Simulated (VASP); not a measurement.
Data:

SrO is taken in the cubic space group Fm-3m (No. 225), the rock salt structure, Pearson symbol cF8. Lattice parameters: a = 5.134 Å, b = 5.134 Å, c = 5.134 Å, α = 90.00°, β = 90.00°, γ = 90.00°. Sr on 4a is coordinated by 6 O at 2.567 Å (octahedral). O on 4b has 6 Sr at 2.567 Å (octahedral). (Neighbours: up to the widest gap in distance over summed covalent radii, below 1.35, at either atom; cation-cation and far metal-metal contacts left out.)
(The calculation used a cell of 2 atoms; values per cell refer to that cell.)

Level of theory: PBEsol GGA, VASP's PBE PAW potentials (set 64) (plane waves; VASP). Numerical set-up: 600 eV cut-off, 8×8×8 Γ-centred mesh, Gaussian smearing of 0.050 eV, potentials Sr_sv O.

Each relaxation starts from this cell; other phases were not tried.

**Question.** The cell is relaxed at 10 GPa. What happens?

**Answer.** The volume per atom goes from 16.91 to 15.48 Å³ (-8.5 %), and the cell becomes a = 4.9850 Å, b = 4.9850 Å, c = 4.9850 Å, α = 90.00°, β = 90.00°, γ = 90.00°, space group Fm-3m. The gap on the mesh goes from 3.15 to 3.07 eV.

**Question.** The cell is relaxed at 20 GPa. What happens?

**Answer.** The volume per atom goes from 16.91 to 14.53 Å³ (-14.1 %), and the cell becomes a = b = c = 4.8805 Å, α = β = γ = 90.00°, space group Fm-3m. The gap on the mesh goes from 3.15 to 2.92 eV.

Failed runs are left out, and for metals the shear rows, which the mesh's noise covers.

The compound is SrO in the rock salt structure.
